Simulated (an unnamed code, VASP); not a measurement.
**One calculation of Cd2SO, two programs**

File POSCAR:

```
Cd2SO
1.0
    3.9189704198      0.0773996658      0.0000000000
    0.0773996658      3.9189704198      0.0000000000
    0.0000000000      0.0000000000      5.2880413550
O Cd S
1 2 1
Direct
    0.0000000000      0.0000000000      0.0000000000
    0.0000000000      0.5000000000      0.7968472863
    0.5000000000      0.0000000000      0.2031527137
    0.5000000000      0.5000000000      0.5000000000
```

File INCAR.step1:

```
PREC = Accurate
ENCUT = 520
ISMEAR = -1
SIGMA = 0.02
LREAL = F
LASPH = T
NELM = 100
NBANDS = 26
GGA = PE
ALGO = Normal
EDIFF = 1E-4
LWAVE = T
LCHARG = F
```

INCAR.step2

```
PREC = Accurate
ENCUT = 520
EDIFF = 1E-7
ISMEAR = -1
SIGMA = 0.02
LREAL = F
LASPH = T
NELM = 100
ALGO = Normal
ISIF = 2
LWAVE = F
LCHARG = T
METAGGA = R2SCAN
LMIXTAU = T
LELF = T
LVHAR = T
NBANDS = 26
ISTART = 1
```

Contents of KPOINTS:

```
regular mesh
0
Gamma
  6 6 6
```

Input for the unnamed code:

```yaml
crystal:
  lattice:
    - [3.9189704198, 0.0773996658, 0.0]
    - [0.0773996658, 3.9189704198, 0.0]
    - [0.0, 0.0, 5.288041355]
  atoms:
    - { symbol: O, position: [0.0, 0.0, 0.0] }
    - { symbol: Cd, position: [0.0, 0.5, 0.7968472863] }
    - { symbol: S, position: [0.5, 0.5, 0.5] }
    - { symbol: Cd, position: [0.5, 0.0, 0.2031527137] }
kpoints:
  mp_grid: { grid: [6, 6, 6] }
  band_path:
    path:
      - [0.0, 0.0, 0.0]
      - [0.0, 0.5, 0.0]
      - [0.5, 0.5, 0.0]
      - [0.0, 0.0, 0.5]
      - [0.0, 0.5, 0.5]
      - [0.5, 0.5, 0.5]
      - [0.0, 0.0, -0.014811]
      - [-0.006185, -0.006185, -0.00944]
    npoints: 1
hamiltonian:
  xc: r2scan
scf:
  occupations: { method: fermi_dirac, width: 0.02 }
  n_extra_bands: 5
output:
  forces: true
  stress: true
  eigenvalues: true
  write_density: true
  write_potential: true
  elf: true
  volumetric_format: npy
```

Change from the starting cell: shear_xy strain +4.0%.

Alike in both runs: task single point; functional r2SCAN; k mesh 6 × 6 × 6; occupations fermi-dirac, width 0.02 eV; no spin polarisation.

```csv
,VASP,unnamed code
version,VASP 6.6.1,unnamed code
potentials or method,"VASP PAW PBE potentials, release 64 (O, Cd, S)","plane waves, PAW"
plane-wave cutoff (eV),520,500
valence electrons in the cell,36,52
```

|  | VASP | unnamed code | unnamed code less VASP |
| --- | --- | --- | --- |
| pressure (GPa) | 0.7 | 0.0 | -0.73 |
| largest component of the traceless stress (GPa) | 0.44 | 0.47 | +0.021 |
| rms of the force components (eV/Å) | 0.019 | 0.001 | -0.0186 |

The functional is the same, so the differences come from potentials, cutoffs and numerics. The two sets of potentials don't hold the same shells in valence.

Caveats: the PAW data sets were made with another functional, which shifts forces and pressure a little (VASP).

How long it took:

- unnamed code: 20 s of wall time on 4 threads (processor not recorded), started by `dft run input.yaml --threads 4 --pin off --max-ram 3686MiB --backend cpu --events-out ev --progress --plain --runs-dir out`.

Each time is that of a single run on a shared host, so it is rough. A time includes anything else that the run computed. The unnamed code was a development build. These times show the scale of the cost.
